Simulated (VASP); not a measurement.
VASP runs on MnIr (space group P4/mmm) share one base input (LDA (Ceperley-Alder, Perdew-Zunger), plane waves, VASP's LDA PAW potentials (set 64)) and change the settings named in each case.

### INCAR
```
SYSTEM=MnIr
PREC=Accurate; ENCUT=300; LREAL=.FALSE.
LASPH=.TRUE.
EDIFF=1E-6; NELM=100; ALGO=Normal
LMAXMIX=6
ISMEAR=-1; SIGMA=0.136
MAGMOM=4.0 0.0
ISPIN=2
ISIF=2
LWAVE=.FALSE.; LCHARG=.FALSE.; LORBIT=11
```

KPOINTS:
```
Automatic mesh
0
Gamma
8 8 6
0 0 0
```

File POSCAR:
```
MnIr
2.6950940
  1.0000000000   0.0000000000   0.0000000000
  0.0000000000   1.0000000000   0.0000000000
  0.0000000000   0.0000000000   1.3364409553
Mn Ir
1 1
Cart
  0.5000000000   0.5000000000   0.6682204777
  0.0000000000   0.0000000000   0.0000000000
```

POTCAR, in this order: Mn_pv Ir (LDA.64 set). Program: vasp_std.

```tsv
change	E(σ→0) (eV/atom)	pressure (GPa)	−TS (eV)
base run	-10.2812	-21.92	-0.1620
GGA = PS, POTCAR Mn_pv Ir (PBE.64 set)	-9.8838	(withheld)	(withheld)
GGA_COMPAT = .FALSE., ISPIN removed, LNONCOLLINEAR = .TRUE., LSORBIT = .TRUE., MAGMOM = 0.0 0.0 4.0 0.0 0.0 0.0, program vasp_ncl	-10.4916	(withheld)	(withheld)
KPOINTS 3×3×2 Γ-centred mesh	-10.1054	-14.66	-0.1591
```

**Question.** Complete the blanks.

**Answer.** 
- GGA = PS, POTCAR Mn_pv Ir (PBE.64 set), pressure (GPa): -13.24
- GGA = PS, POTCAR Mn_pv Ir (PBE.64 set), −TS (eV): -0.1418
- GGA_COMPAT = .FALSE., ISPIN removed, LNONCOLLINEAR = .TRUE., LSORBIT = .TRUE., MAGMOM = 0.0 0.0 4.0 0.0 0.0 0.0, program vasp_ncl, pressure (GPa): -21.57
- GGA_COMPAT = .FALSE., ISPIN removed, LNONCOLLINEAR = .TRUE., LSORBIT = .TRUE., MAGMOM = 0.0 0.0 4.0 0.0 0.0 0.0, program vasp_ncl, −TS (eV): -0.1609

Energies of different potentials or functionals have different zeros.  Unless said otherwise, spin-orbit coupling is left out, though it shifts the bands of the heavy elements here. At 300 eV the pressure can carry a Pulay error.

Left out are runs that ran out of time, are held back, or changed the cell or the kind of run, fixed moments of cells without a moment, rows past the twelfth, gaps on odd meshes, pressures of charged cells and columns that move by less than the noise.

The structure comes from a measured MnIr entry (P4/mmm) of the Crystallography Open Database, whose conditions weren't checked. With one Mn atom per cell, the Mn moments can only align ferromagnetically, whereas real MnIr is an antiferromagnet, so energies and pressures here aren't those of its ground state. The cell was not relaxed at this level, its lattice was scaled by up to 2.5 %.
